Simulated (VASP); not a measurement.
Input:

```
Li2Se
1.0
    0.00000     2.98067     2.98067
    2.98067     0.00000     2.98067
    2.98067     2.98067     0.00000
Li Se
2 1
Cartesian
  1.49033   1.49033   1.49033
  4.47100   4.47100   4.47100
  5.96134   2.98067   2.98067
```

Method: revTPSS meta-GGA, VASP's PBE PAW potentials (set 64) (plane waves; VASP). Run with 520 eV cut-off, 7×7×7 Γ-centred mesh, tetrahedra with Blöchl corrections, potentials Li_sv Se.

Problem. The job: Li2Se (antifluorite), 3 atoms, revTPSS, static run followed by bands along six high-symmetry lines (10 k-points each), 520 eV, 7×7×7 Γ-centred mesh. Roughly how much core time does it take on a busy server core?

Solution. About 3 core-minutes (one run on a shared machine, a rough figure). It had 20 irreducible k-points on the mesh besides those on the lines, 10 bands, up to 1436 plane waves and 92 electronic steps.

The compound is Li2Se in the antifluorite structure. It was relaxed first.
